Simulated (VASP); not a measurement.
Calculation: PBEsol GGA, VASP's PBE PAW potentials (set 64) (plane waves; VASP).

The input files of a VASP run:

**INCAR**
```
SYSTEM=PbS
PREC=Accurate; ENCUT=500; LREAL=.FALSE.
LASPH=.TRUE.
EDIFF=1E-6; NELM=100; ALGO=Normal
LMAXMIX=4
ISMEAR=0; SIGMA=0.05
GGA=PS
IBRION=2; NSW=40; ISIF=3
EDIFFG=-0.02; PSTRESS=200
LWAVE=.FALSE.; LCHARG=.FALSE.
```

KPOINTS:
```
Automatic mesh
0
Gamma
8 8 8
0 0 0
```

POSCAR:
```
PbS
1
    0.0000000000     2.7473084984     2.7473084984
    2.7473084984    -0.0000000000     2.7473084984
    2.7473084984     2.7473084984     0.0000000000
Pb S
1 1
Direct
  0.0000000000   0.0000000000   1.0000000000
  0.5000000000   0.5000000000   0.5000000000
```

POTCAR, in this order: Pb_d S (PBE.64 set). Program: vasp_std.

Q: Estimate the energy per atom (σ→0), without the pressure–volume term.

A: 
```json
{
  "energy per atom (σ→0)": "-4.472 eV/atom"
}
```

### OSZICAR
```
...
DAV:   6    -0.895399096428E+01    0.27953E+00   -0.71125E-01  1280   0.936E+00    0.508E+00
DAV:   7    -0.894439474381E+01    0.95962E-02   -0.12797E-01  1008   0.253E+00    0.193E+00
DAV:   8    -0.894329875497E+01    0.10960E-02   -0.12601E-02  1036   0.153E+00    0.314E-01
DAV:   9    -0.894326448977E+01    0.34265E-04   -0.88286E-04  1084   0.359E-01    0.129E-01
DAV:  10    -0.894327988944E+01   -0.15400E-04   -0.14494E-04   998   0.140E-01    0.206E-02
DAV:  11    -0.894328152271E+01   -0.16333E-05   -0.34429E-05  1248   0.786E-02    0.255E-02
DAV:  12    -0.894328148024E+01    0.42463E-07   -0.22707E-06   898   0.129E-02
   1 F= -.37663586E+01 E0= -.37663586E+01  d E =-.376636E+01
```

The compound is PbS in the rock salt structure, which symmetry holds here; real PbS leaves it at a much lower pressure. It was relaxed first under an external pressure of 20 GPa. With PSTRESS set, F and E0 in the last line of OSZICAR include the pressure–volume term, while the DAV lines don't.
